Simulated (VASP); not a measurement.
# MoSeS in VASP: single point with PBEsol+D3(BJ)

Aim: the single point of MoSeS with PBEsol+D3(BJ).

All numbers are computed with VASP 6.6.1; they aren't measurements. Logs are shortened: lines on timing, memory, paths and dates and some standing lists are left out, and cuts for length are marked.

### 1 The structure

The cell holds a slab with vacuum, 3 atoms: a = 3.117 Å, b = 3.117 Å, c = 24.520 Å, α = 90.00°, β = 90.00°, γ = 120.00°.

The cell was built by a generator and needn't be a form met in nature.

### 2 Single point, PBEsol+D3(BJ)

The input, INCAR:

```
PREC = Accurate
ENCUT = 520
EDIFF = 1E-7
ISMEAR = 0
SIGMA = 0.04
LREAL = F
LASPH = T
NELM = 100
ALGO = Normal
ISIF = 2
LWAVE = F
LCHARG = T
LDIPOL = T
IDIPOL = 3
DIPOL = 0.5 0.5 0.619
GGA = PS
IVDW = 12
LELF = T
LVHAR = T
LVACPOTAV = T
NBANDS = 20
```

The input, KPOINTS:

```
Automatic mesh
0
Gamma
  12 12 1
```

The input, POSCAR:

```
MoSeS
1.0
    3.1167683036      0.0000000000      0.0000000000
   -1.5583841518      2.6992005287      0.0000000000
    0.0000000000      0.0000000000     24.5200000000
S Mo Se
1 1 1
Direct
    0.0000000000      0.0000000000      0.5530254517
    0.3333333333      0.6666666667      0.6160672822
    0.0000000000      0.0000000000      0.6865228268
```

Potentials or basis: VASP PAW PBE potentials, release 64 (S, Mo_sv, Se).

Command:

```console
$ cat potpaw_PBE.64/S/POTCAR potpaw_PBE.64/Mo_sv/POTCAR potpaw_PBE.64/Se/POTCAR > POTCAR
$ mpirun -np 1 vasp_std > vasp.out
```

OUTCAR:

```text
PREC = Accurate
   ENCUT = 520
   EDIFF = 1E-7
   ISMEAR = 0
   LREAL = F
   LASPH = T
   NELM = 100
   ISIF = 2
   GGA = PS
   IVDW = 12
 IVDW          = 12

 ion  position               nearest neighbor table
   1  0.000  0.000  0.553-   2 2.37   2 2.37   2 2.37
   2  0.333  0.667  0.616-   1 2.37   1 2.37   1 2.37   3 2.49   3 2.49   3 2.49
   3  0.000  0.000  0.687-   2 2.49   2 2.49   2 2.49

  LATTYP: Found a hexagonal cell.
 ALAT       =     3.1167683036
 C/A-ratio  =     7.8671231261

  Lattice vectors:

 A1 = (   3.1167683036,   0.0000000000,   0.0000000000)
 A2 = (  -1.5583841518,   2.6992005287,   0.0000000000)
 A3 = (   0.0000000000,   0.0000000000,  24.5200000000)

Analysis of symmetry for initial positions (statically):
=====================================================================
 Subroutine PRICEL returns:
 Original cell was already a primitive cell.

 Routine SETGRP: Setting up the symmetry group for a
 hexagonal supercell.

 Subroutine GETGRP returns: Found  6 space group operations
 (whereof  6 operations were pure point group operations)
 out of a pool of 24 trial point group operations.

The static configuration has the point symmetry C_3v.

Analysis of symmetry for dynamics (positions and initial velocities):
=====================================================================
 Subroutine PRICEL returns:
 Original cell was already a primitive cell.

 Routine SETGRP: Setting up the symmetry group for a
 hexagonal supercell.

 Subroutine GETGRP returns: Found  6 space group operations
 (whereof  6 operations were pure point group operations)
 out of a pool of 24 trial point group operations.

The dynamic configuration has the point symmetry C_3v.

 Subroutine INISYM returns: Found  6 space group operations
 (whereof  6 operations are pure point group operations),
 and found     1 'primitive' translations

----------------------------------------------------------------------------------------

                                     Primitive cell

  volume of cell :     206.2814

  direct lattice vectors                    reciprocal lattice vectors
     3.116768304  0.000000000  0.000000000     0.320845152  0.185240035  0.000000000
    -1.558384152  2.699200529  0.000000000     0.000000000  0.370480070  0.000000000
     0.000000000  0.000000000 24.520000000     0.000000000  0.000000000  0.040783034

  length of vectors
     3.116768304  3.116768304 24.520000000     0.370480070  0.370480070  0.040783034

  position of ions in fractional coordinates (direct lattice)
     0.000000000  0.000000000  0.553025452
     0.333333333  0.666666667  0.616067282
     0.000000000  0.000000000  0.686522827

  ion indices of the primitive-cell ions
   primitive index   ion index
                 1           1
                 2           2
                 3           3

----------------------------------------------------------------------------------------

 KPOINTS: Automatic mesh

Automatic generation of k-mesh.
 Grid dimensions read from file:
 generate k-points for:   12   12    1

 Generating k-lattice:

  Cartesian coordinates                     Fractional coordinates (reciprocal lattice)
     0.026737096  0.015436670  0.000000000     0.083333333  0.000000000  0.000000000
     0.000000000  0.030873339  0.000000000     0.000000000  0.083333333  0.000000000
     0.000000000  0.000000000  0.040783034     0.000000000  0.000000000  1.000000000

  Length of vectors
     0.030873339  0.030873339  0.040783034

  Shift w.r.t. Gamma in fractional coordinates (k-lattice)
     0.000000000  0.000000000  0.000000000

 Subroutine IBZKPT returns following result:
 ===========================================

 Found     19 irreducible k-points:

 Following reciprocal coordinates:
            Coordinates               Weight
  0.000000  0.000000  0.000000      1.000000
  0.083333  0.000000  0.000000      6.000000
  0.166667  0.000000  0.000000      6.000000
  0.250000  0.000000  0.000000      6.000000
  0.333333 -0.000000  0.000000      6.000000
  0.416667  0.000000  0.000000      6.000000
[... 11 lines left out ...]
  0.333333  0.250000  0.000000     12.000000
  0.333333  0.333333  0.000000      2.000000
   k-points           NKPTS =     19   k-points in BZ     NKDIM =     19   number of bands    NBANDS=     20
   number of dos      NEDOS =    301   number of ions     NIONS =      3
   total plane-waves  NPLWV = 110592
   dimension x,y,z NGX =    24 NGY =   24 NGZ =  192
   dimension x,y,z NGXF=    48 NGYF=   48 NGZF=  384
   ions per type =               1   1   1
   NGX,Y,Z   is equivalent  to a cutoff of  12.80, 12.80, 13.02 a.u.
   NGXF,Y,Z  is equivalent  to a cutoff of  25.60, 25.60, 26.04 a.u.
 SYSTEM =  unknown system
   PREC   = accura    normal or accurate (medium, high low for compatibility)
   ISTART =      0    job   : 0-new  1-cont  2-samecut
   ICHARG =      2    charge: 1-file 2-atom 10-const
   ISPIN  =      1    spin polarized calculation?
   LNONCOLLINEAR =      F non collinear calculations
   LSORBIT =      F    spin-orbit coupling
   LASPH  =      T    aspherical Exc in radial PAW
   ENCUT  =  520.0 eV  38.22 Ry    6.18 a.u.   5.80  5.80 45.59*2*pi/ulx,y,z
   NELM   =    100;   NELMIN=  2; NELMDL= -5     # of ELM steps
   EDIFF  = 0.1E-06   stopping-criterion for ELM
   LREAL  =      F    real-space projection
   EDIFFG = 0.1E-05   stopping-criterion for IOM
   NSW    =      0    number of steps for IOM
   IBRION =     -1    ionic relax: 0-MD 1-quasi-New 2-CG
   NFREE  =      0    steps in history (QN), initial steepest desc. (CG)
   ISIF   =      2    stress and relaxation
   ISYM   =      2    0-nonsym 1-usesym 2-fastsym
   POTIM  = 0.5000    time-step for ionic-motion
   TEBEG  =    0.0;   TEEND  =   0.0 temperature during run
   PSTRESS=    0.0 pullay stress
   NELECT =      26.0000    total number of electrons
   NUPDOWN=      -1.0000    fix difference up-down
   EMIN   =  10.00;   EMAX   =-10.00  energy-range for DOS
   EFERMI =   0.00;   METHOD = LEGACY
   ISMEAR =     0;   SIGMA  =   0.04  broadening in eV -4-tet -1-fermi 0-gaus
   EFERMI_NEDOS =   21; number of points for ismear=-14 and -15
   IALGO  =     38    algorithm
   IMIX   =      4    mixing-type and parameters
     AMIX     =   0.40;   BMIX     =  1.00
     AMIX_MAG =   1.60;   BMIX_MAG =  1.00
  volume/ion in A,a.u.               =      68.76       464.02
  Fermi-wavevector in a.u.,A,eV,Ry     =   0.820816  1.551118  9.166778  0.673739
  Thomas-Fermi vector in A             =   1.931865
   LORBIT       =      0    0 simple, 1 ext, 2 COOP (PROOUT), +10 PAW based schemes
   GGA     = PS    functional components
   LHFCALC =     F    Hartree Fock is set to
   AEXX    =    0.0000 exact exchange contribution
   IVDW    =    12    specifies the selected vdW correction
   LEPSILON=     F    determine dielectric tensor
   LRPA    =     F    only Hartree local field effects (RPA)
 non-spin polarized calculation
 Gauss-broadening in eV      SIGMA  =   0.04
  energy-cutoff  :      520.00
  volume of cell :      206.28
 maximum number of plane-waves:      5584
 NGX is ok and might be reduce to    24
   NGX = 11   NGY = 11   NGZ = 91

 dipolmoment           0.000000      0.000000      0.000018 electrons x Angstroem

 number of electron      26.0000002 magnetization

 dipolmoment           0.000000      0.000000     -0.033923 electrons x Angstroem

 Free energy of the ion-electron system (eV)
  ---------------------------------------------------
  ext. energy  EPLUGINS =         0.00000000
  ---------------------------------------------------
  free energy    TOTEN  =       -22.41133983 eV

  energy without entropy =      -22.41133983  energy(sigma->0) =      -22.41133983

 E-fermi :  -2.0897     XC(G=0):  -3.3168

 val. band max:       -2.2914764269   @ k =   0.3333   0.3333   0.0000
 cond. band min:      -0.6646145028   @ k =   0.1667   0.1667   0.0000
 fundamental gap:      1.6268619241
 Fermi energy:        -2.0896540657

 k-point     1 :       0.0000    0.0000    0.0000
  band No.  band energies     occupation
      1     -62.8784      2.00000
      2     -37.1583      2.00000
      3     -36.8030      2.00000
      4     -36.8030      2.00000
      5     -16.9674      2.00000
      6     -15.5869      2.00000
[... 12 lines left out ...]
     19       3.2942      0.00000
     20       3.3496      0.00000

 k-point     2 :       0.0833    0.0000    0.0000
  band No.  band energies     occupation
      1     -62.8751      2.00000
      2     -37.1518      2.00000
      3     -36.8351      2.00000
      4     -36.8102      2.00000
      5     -16.8511      2.00000
      6     -15.5259      2.00000
[... 12 lines left out ...]
     19       3.4435      0.00000
     20       3.5145      0.00000

 k-point     3 :       0.1667    0.0000    0.0000
  band No.  band energies     occupation
      1     -62.8659      2.00000
      2     -37.1339      2.00000
      3     -36.9219      2.00000
      4     -36.8299      2.00000
      5     -16.5171      2.00000
      6     -15.3518      2.00000
[... 12 lines left out ...]
     19       3.8662      0.00000
     20       3.9416      0.00000

 k-point     4 :       0.2500    0.0000    0.0000
  band No.  band energies     occupation
      1     -62.8534      2.00000
      2     -37.1093      2.00000
      3     -37.0387      2.00000
      4     -36.8567      2.00000
      5     -16.0114      2.00000
      6     -15.0921      2.00000
[... 314 lines left out ...]
 k-point    18 :       0.3333    0.2500    0.0000
  band No.  band energies     occupation
      1     -62.8235      2.00000
      2     -37.1865      2.00000
      3     -37.0509      2.00000
      4     -37.0455      2.00000
      5     -14.4903      2.00000
      6     -14.2462      2.00000
[... 12 lines left out ...]
     19       5.8020      0.00000
     20       6.8241      0.00000

 k-point    19 :       0.3333    0.3333    0.0000
  band No.  band energies     occupation
      1     -62.8218      2.00000
      2     -37.1504      2.00000
      3     -37.1011      2.00000
      4     -37.0476      2.00000
      5     -14.3997      2.00000
      6     -14.1697      2.00000
[... 12 lines left out ...]
     19       4.9779      0.00000
     20       7.1884      0.00000

------------------------ aborting loop because EDIFF is reached ----------------------------------------

 vacuum level on the upper side and lower side of the slab       (xc-potential included)        -0.358         0.164

 Edisp (eV)   -0.84100

 E8    (eV) :    -0.5632

  FORCE on cell =-STRESS in cart. coord.  units (eV):
  Direction    XX          YY          ZZ          XY          YZ          ZX
  --------------------------------------------------------------------------------------
  -------------------------------------------------------------------------------------
  Total       1.84328     1.84328     0.26242     0.00000    -0.00000     0.00000
  in kB      14.31665    14.31665     2.03821     0.00000    -0.00000     0.00000
  external pressure =       10.22 kB  Pullay stress =        0.00 kB

 VOLUME and BASIS-vectors are now :
 -----------------------------------------------------------------------------
  energy-cutoff  :      520.00
  volume of cell :      206.28
      direct lattice vectors                 reciprocal lattice vectors
     3.116768304  0.000000000  0.000000000     0.320845152  0.185240035  0.000000000
    -1.558384152  2.699200529  0.000000000     0.000000000  0.370480070  0.000000000
     0.000000000  0.000000000 24.520000000     0.000000000  0.000000000  0.040783034

 POSITION                                       TOTAL-FORCE (eV/Angst)
 -----------------------------------------------------------------------------------
      0.00000      0.00000     13.56018        -0.000000      0.000000     -0.119044
     -0.00000      1.79947     15.10597         0.000000     -0.000000      0.062825
      0.00000      0.00000     16.83354        -0.000000      0.000000      0.056220
 -----------------------------------------------------------------------------------
    total drift:                                0.000000     -0.000000      0.000035

  FREE ENERGIE OF THE ION-ELECTRON SYSTEM (eV)
  ---------------------------------------------------
  free  energy   TOTEN  =       -23.2523386612 eV

  energy  without entropy=      -23.2523386612  energy(sigma->0) =      -23.25233866

 vacuum level on the upper side and lower side of the slab         2.913         3.643
```

Run time: 1.8 min. Hardware: 1 thread of Intel Xeon Platinum 8488C (Sapphire Rapids), shared host; peak memory 0.36 GiB.

What came out:

```
Free energy                            : -23.2523 eV
Largest force                          : 0.119 eV/Å
Band gap on the k mesh                 : 1.63 eV, indirect (least direct gap 2.03 eV)
Dispersion energy per atom             : -0.280 eV
Ionisation potential of the upper face : 5.20 eV
```

Forces in eV/Å, atoms in the order of the input:
```
S    0.000  0.000 -0.119
Mo   0.000  0.000  0.063
Se   0.000  0.000  0.056
```

Caveat: the PAW data sets were made with another functional, which shifts forces and pressure a little.
